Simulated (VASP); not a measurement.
A 62-atom supercell of SiC (zinc blende) holds Si vacancy with a neighbouring C vacancy in charge state +1. It is relaxed twice with PBE, and each geometry then gets a single HSE06 run without further relaxation, with the total moment held at 1 and at 3 μB. All values below come from HSE06 screened hybrid, VASP's PBE PAW potentials (set 64) (plane waves; VASP). Settings: PREC = Normal, LREAL = Auto, ISYM = 0, NELECT = 247.0, EDIFF = 1E-5, 400 eV cut-off, 1×1×1 Γ-centred mesh, Gaussian smearing of 0.050 eV, potentials Si C.

The cell is charged, with a uniform compensating background. The supercell is sampled at Γ alone, which is coarse: total energies, pressure and levels can be off, energies of defects by several tenths of an eV.

Question: Which spin state lies lower, and by how much?

Answer: The state with 1 μB lies lower, by 0.55 eV.

The cell is a supercell with a defect, built from SiC (zinc blende). The cell's shape and the atoms' positions come from PBE. Under HSE06, forces of up to 0.28 eV/Å (1 μB) and 0.84 eV/Å (3 μB) remain, so relaxing with HSE06 would change the gap between the two states somewhat.
